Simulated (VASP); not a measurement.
# Li24F in VASP: relaxation of the atoms with PBE

Aim: the relaxation of the atoms of Li24F with PBE.

All numbers are computed with VASP 6.6.1; they aren't measurements. Logs are shortened: lines on timing, memory, paths and dates and some standing lists are left out, and cuts for length are marked.

## Step 1: The cell of the first run

The cell holds a slab with vacuum, 25 atoms: a = 6.980 Å, b = 9.067 Å, c = 18.403 Å, α = 90.00°, β = 90.00°, γ = 54.74°.

## Step 2: Relaxation of the atoms, PBE

File INCAR:

```
PREC = Accurate
ENCUT = 650
EDIFF = 1E-7
ISMEAR = -1
SIGMA = 0.1
LREAL = False
LASPH = True
NELM = 120
ALGO = Normal
ISIF = 2
LWAVE = False
LCHARG = False
GGA = PE
IBRION = 2
NSW = 80
EDIFFG = -0.03
GGA_COMPAT = False
NELMIN = 4
NELMDL = -8
KPAR = 2
NCORE = 2
```

File KPOINTS:

```
Automatic mesh
0
Gamma
  3 2 1
```

File POSCAR:

```
Li24F
1.0
    6.9800000000      0.0000000000      0.0000000000
    5.2350000000      7.4034080000      0.0000000000
    0.0000000000      0.0000000000     18.4034080000
Li F
24 1
Selective dynamics
Direct
   -0.2500000000      0.3333333300      0.0543377600  F F F
    0.2500000000      0.3333333300      0.0543377600  F F F
   -0.2500000000      0.6666666700      0.0543377600  F F F
    0.2500000000      0.6666666700      0.0543377600  F F F
   -0.2500000000      1.0000000000      0.0543377600  F F F
    0.2500000000      1.0000000000      0.0543377600  F F F
    0.0000000000      0.0000000000      0.1884326400  T T T
    0.5000000000      0.0000000000      0.1884326400  T T T
    0.0000000000      0.3333333300      0.1884326400  T T T
    0.5000000000      0.3333333300      0.1884326400  T T T
    0.0000000000      0.6666666700      0.1884326400  T T T
    0.5000000000      0.6666666700      0.1884326400  T T T
   -0.2500000000      0.3333333300      0.3225275100  T T T
    0.2500000000      0.3333333300      0.3225275100  T T T
   -0.2500000000      0.6666666700      0.3225275100  T T T
    0.2500000000      0.6666666700      0.3225275100  T T T
   -0.2500000000      1.0000000000      0.3225275100  T T T
    0.2500000000      1.0000000000      0.3225275100  T T T
    0.0000000000      0.0000000000      0.4566223800  T T T
    0.5000000000      0.0000000000      0.4566223800  T T T
    0.0000000000      0.3333333300      0.4566223800  T T T
    0.5000000000      0.3333333300      0.4566223800  T T T
    0.0000000000      0.6666666700      0.4566223800  T T T
    0.5000000000      0.6666666700      0.4566223800  T T T
    0.3333333300     -0.1111111100      0.5082432600  T T T
```

Potentials or basis: VASP PAW PBE potentials, release 64 (Li_sv, F).

Command:

```bash
$ cat potpaw_PBE.64/Li_sv/POTCAR potpaw_PBE.64/F/POTCAR > POTCAR
$ mpirun -np 4 vasp_std > vasp.out
```

OUTCAR:

```text
PREC = Accurate
   ENCUT = 650
   EDIFF = 1E-7
   ISMEAR = -1
   LREAL = False
   LASPH = True
   NELM = 120
   ISIF = 2
   GGA = PE
   IBRION = 2
   NSW = 80
   EDIFFG = -0.03
   NELMIN = 4
   NELMDL = -8

 ion  position               nearest neighbor table
   1  0.750  0.333  0.054-
   2  0.250  0.333  0.054-
   3  0.750  0.667  0.054-
   4  0.250  0.667  0.054-
   5  0.750  0.000  0.054-
   6  0.250  0.000  0.054-
[... 10 lines left out ...]
  17  0.750  0.000  0.323-
  18  0.250  0.000  0.323-
  19  0.000  0.000  0.457-  25 2.15
  20  0.500  0.000  0.457-  25 2.15
  21  0.000  0.333  0.457-
  22  0.500  0.333  0.457-
  23  0.000  0.667  0.457-
  24  0.500  0.667  0.457-  25 1.90
  25  0.333  0.889  0.508-  24 1.90  19 2.15  20 2.15

  LATTYP: Found a simple monoclinic cell.
 ALAT       =     6.9800000000
 B/A-ratio  =     2.6365914040
 C/A-ratio  =     1.0897247360
 COS(beta)  =    -0.2294157338

  Lattice vectors:

 A1 = (   6.9800000000,   0.0000000000,   0.0000000000)
 A2 = (   0.0000000000,   0.0000000000, -18.4034080000)
 A3 = (  -1.7450000000,   7.4034080000,   0.0000000000)

Analysis of symmetry for initial positions (statically):
=====================================================================
 Subroutine PRICEL returns:
 Original cell was already a primitive cell.

 Routine SETGRP: Setting up the symmetry group for a
 simple monoclinic supercell.

 Subroutine GETGRP returns: Found  1 space group operations
 (whereof  1 operations were pure point group operations)
 out of a pool of  4 trial point group operations.

The static configuration has the point symmetry C_1 .

Analysis of symmetry for dynamics (positions and initial velocities):
=====================================================================
 Subroutine PRICEL returns:
 Original cell was already a primitive cell.

 Routine SETGRP: Setting up the symmetry group for a
 simple monoclinic supercell.

 Subroutine GETGRP returns: Found  1 space group operations
 (whereof  1 operations were pure point group operations)
 out of a pool of  4 trial point group operations.

The dynamic configuration has the point symmetry C_1 .

[... 169 lines left out ...]
   EMIN   =  10.00;   EMAX   =-10.00  energy-range for DOS
   EFERMI =   0.00;   METHOD = LEGACY
   ISMEAR =    -1;   SIGMA  =   0.10  broadening in eV -4-tet -1-fermi 0-gaus
   EFERMI_NEDOS =   21; number of points for ismear=-14 and -15
   IALGO  =     38    algorithm
   IMIX   =      4    mixing-type and parameters
     AMIX     =   0.40;   BMIX     =  1.00
     AMIX_MAG =   1.60;   BMIX_MAG =  1.00
  volume/ion in A,a.u.               =      38.04       256.71
  Fermi-wavevector in a.u.,A,eV,Ry     =   0.714313  1.349856  6.942284  0.510244
  Thomas-Fermi vector in A             =   1.802180
   LORBIT       =      0    0 simple, 1 ext, 2 COOP (PROOUT), +10 PAW based schemes
   GGA     = PE    functional components
   LHFCALC =     F    Hartree Fock is set to
   AEXX    =    0.0000 exact exchange contribution
   IVDW    =     0    specifies the selected vdW correction
   LEPSILON=     F    determine dielectric tensor
   LRPA    =     F    only Hartree local field effects (RPA)
 conjugate gradient relaxation of ions
 non-spin polarized calculation
  energy-cutoff  :      650.00
  volume of cell :      951.01
 maximum number of plane-waves:     35820
 NGX is ok and might be reduce to    60
   NGX = 29   NGY = 37   NGZ = 77

--------------------------------------- Ionic step        1  -------------------------------------------

 number of electron      78.9999987 magnetization

 Free energy of the ion-electron system (eV)
  ---------------------------------------------------
  ext. energy  EPLUGINS =         0.00000000
  ---------------------------------------------------
  free energy    TOTEN  =       -49.45559474 eV

  energy without entropy =      -48.94765683  energy(sigma->0) =      -49.20162578

------------------------ aborting loop because EDIFF is reached ----------------------------------------

  FORCE on cell =-STRESS in cart. coord.  units (eV):
  Direction    XX          YY          ZZ          XY          YZ          ZX
  --------------------------------------------------------------------------------------
  -------------------------------------------------------------------------------------
  Total       -3.4116753     -2.7903606     -4.3818478     -0.0104069      0.1652813     -0.0026034
  in kB       -5.7476844     -4.7009492     -7.3821440     -0.0175326      0.2784512     -0.0043860
  external PRESSURE =      -5.9435925 kB  Pullay stress =       0.0000000 kB
[... 158 lines left out ...]
  FREE ENERGIE OF THE ION-ELECTRON SYSTEM (eV)
  ---------------------------------------------------
  free  energy   TOTEN  =       -49.8415207799 eV

  energy  without entropy=      -49.3324120448  energy(sigma->0) =      -49.58696641

[... ionic steps 4 to 29 ...]

--------------------------------------- Ionic step       30  -------------------------------------------

 number of electron      78.9999990 magnetization

------------------------ aborting loop because EDIFF is reached ----------------------------------------
[... 113 lines left out ...]
--------------------------------------- Ionic step       32  -------------------------------------------

 number of electron      78.9999995 magnetization

 Free energy of the ion-electron system (eV)
  ---------------------------------------------------
  ext. energy  EPLUGINS =         0.00000000
  ---------------------------------------------------
  free energy    TOTEN  =       -50.07254242 eV

  energy without entropy =      -49.55957148  energy(sigma->0) =      -49.81605695

 E-fermi :  -1.0055     XC(G=0):  -4.5092

 val. band max:       -1.0162778006   @ k =   0.3333   0.0000   0.0000
 cond. band min:      -0.9863546744   @ k =   0.0000   0.5000   0.0000
 fundamental gap:      0.0299231262
 Fermi energy:        -1.0055155468

 k-point     1 :       0.0000    0.0000    0.0000
  band No.  band energies     occupation
      1     -48.0076      2.00000
      2     -48.0060      2.00000
      3     -48.0037      2.00000
      4     -47.9827      2.00000
      5     -47.9796      2.00000
      6     -47.9765      2.00000
[... 205 lines left out ...]
     50       0.2862      0.00000
     51       0.6687      0.00000
 [bands above 51 left out]

------------------------ aborting loop because EDIFF is reached ----------------------------------------

  FORCE on cell =-STRESS in cart. coord.  units (eV):
  Direction    XX          YY          ZZ          XY          YZ          ZX
  --------------------------------------------------------------------------------------
  -------------------------------------------------------------------------------------
  Total       -1.0979335     -1.4404862     -1.1206371     -0.0104930     -0.0467896     -0.0219902
  in kB       -1.8496998     -2.4268018     -1.8879488     -0.0176777     -0.0788269     -0.0370472
  external PRESSURE =      -2.0548168 kB  Pullay stress =       0.0000000 kB
[... 40 lines left out ...]
  FREE ENERGIE OF THE ION-ELECTRON SYSTEM (eV)
  ---------------------------------------------------
  free  energy   TOTEN  =       -50.0725424201 eV

  energy  without entropy=      -49.5595714779  energy(sigma->0) =      -49.81605695

 reached required accuracy - stopping structural energy minimisation
```

It took 78 min on 4 MPI ranks of Intel Xeon 6975P-C (Granite Rapids), shared host; peak memory 0.91 GiB.

What came out:

| Property | Result |
| --- | --- |
| Free energy | -50.0725 eV |
| Energy gained by relaxing | 24.7 meV/atom |
| Ionic steps | 32 |
| Band gap on the k mesh | zero (an odd number of electrons rules out a gap without spin polarisation) |

The path:
| step | energy change (eV) | largest force on free atoms (eV/Å) | pressure (GPa) |
| --- | --- | --- | --- |
| 1 | 0.0000 | 1.0123 | -0.59 |
| 2 | -0.1415 | 0.8644 | -0.57 |
| 3 | -0.3859 | 0.8807 | -0.41 |
| 4 | -0.3894 | 1.0755 | -0.36 |
| 5 | -0.4688 | 0.4096 | -0.33 |
| 6 | -0.4694 | 0.3717 | -0.33 |
| 7 | -0.4909 | 0.1656 | -0.37 |
| 8 | -0.4974 | 0.1401 | -0.41 |
| 9 | -0.5055 | 0.1286 | -0.40 |
| 10 | -0.5255 | 0.1019 | -0.38 |
| 11 | -0.5450 | 0.0996 | -0.35 |
| 12 | -0.5455 | 0.1153 | -0.34 |
| 13 | -0.5539 | 0.1185 | -0.33 |
| 14 | -0.5545 | 0.1896 | -0.32 |
| 15 | -0.5600 | 0.1629 | -0.32 |
| 16 | -0.5723 | 0.0952 | -0.32 |
| 17 | -0.5791 | 0.1361 | -0.31 |
| 18 | -0.5797 | 0.1146 | -0.31 |
| 19 | -0.5861 | 0.0847 | -0.29 |
| 20 | -0.5883 | 0.1213 | -0.27 |
| 21 | -0.5954 | 0.0935 | -0.26 |
| 22 | -0.6029 | 0.1115 | -0.25 |
| 23 | -0.6030 | 0.1282 | -0.25 |
| 24 | -0.6063 | 0.1006 | -0.25 |
| 25 | -0.6064 | 0.0823 | -0.25 |
| 26 | -0.6099 | 0.0522 | -0.24 |
| 27 | -0.6125 | 0.0835 | -0.22 |
| 28 | -0.6138 | 0.0981 | -0.22 |
| 29 | -0.6141 | 0.0513 | -0.22 |
| 30 | -0.6155 | 0.0388 | -0.22 |
| 31 | -0.6159 | 0.0553 | -0.22 |
| 32 | -0.6169 | 0.0199 | -0.21 |

Final structure:
```
CELL_PARAMETERS angstrom
6.98000 0.00000 0.00000
5.23500 7.40341 0.00000
0.00000 0.00000 18.40341
ATOMIC_POSITIONS crystal
Li 0.75000 0.33333 0.05434
Li 0.25000 0.33333 0.05434
Li 0.75000 0.66667 0.05434
Li 0.25000 0.66667 0.05434
Li 0.75000 0.00000 0.05434
Li 0.25000 0.00000 0.05434
Li 0.99451 0.99561 0.18447
Li 0.50452 0.00513 0.18418
Li 0.99565 0.33207 0.17961
Li 0.50224 0.33736 0.17873
Li 0.00075 0.66312 0.18222
Li 0.49702 0.67271 0.17833
Li 0.74617 0.33172 0.30771
Li 0.25356 0.33416 0.30506
Li 0.74152 0.66213 0.30838
Li 0.27101 0.65676 0.30806
Li 0.75523 0.99452 0.32597
Li 0.24227 0.00819 0.31132
Li 0.03427 0.99792 0.46216
Li 0.47691 0.98910 0.45978
Li 0.98515 0.35336 0.42523
Li 0.51001 0.31806 0.43247
Li 0.00972 0.66632 0.42866
Li 0.48625 0.67540 0.45284
F 0.32758 0.89574 0.49336
```

Caveat: the k points lie up to 0.37 Å⁻¹ apart, too coarse for converged energies and pressures of a metal; an odd number of electrons without spin polarisation forces a metal; a magnetic or distorted state may lie lower.
